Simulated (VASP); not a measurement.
Highest phonon frequency on the path of MgO (rock salt) against the volume, from finite displacements in a 3×3×3 supercell. These are PBE GGA, VASP's PBE PAW potentials (set 64) (plane waves; VASP 6.6.1) values and carry that method's errors. The long-range dipole term is left out, so there is no LO-TO splitting near Γ. The supercell is small, so branches between its commensurate points are interpolated roughly. Fit ln ω as a straight line in ln V.

```json
[
 {"V (Å³/atom)": "9.575", "ln(ω/cm⁻¹)": "6.4499"},
 {"V (Å³/atom)": "9.766", "ln(ω/cm⁻¹)": "6.4295"},
 {"V (Å³/atom)": "9.958", "ln(ω/cm⁻¹)": "6.4094"},
 {"V (Å³/atom)": "10.149", "ln(ω/cm⁻¹)": "6.3902"}
]
```

### Question
Fit the rows as the text says and predict the value at 9.383.

### Answer
The slope is -1.03, a Grüneisen parameter of 1.03 for this mode. The line misses the rows by up to 0.0002 and gives 6.4706 at 9.383. The run gave 6.4707, +0.0001 from the line.

Runs of the series that failed, ran out of time, didn't relax or are held back are left out.

The compound is MgO in the rock salt structure.
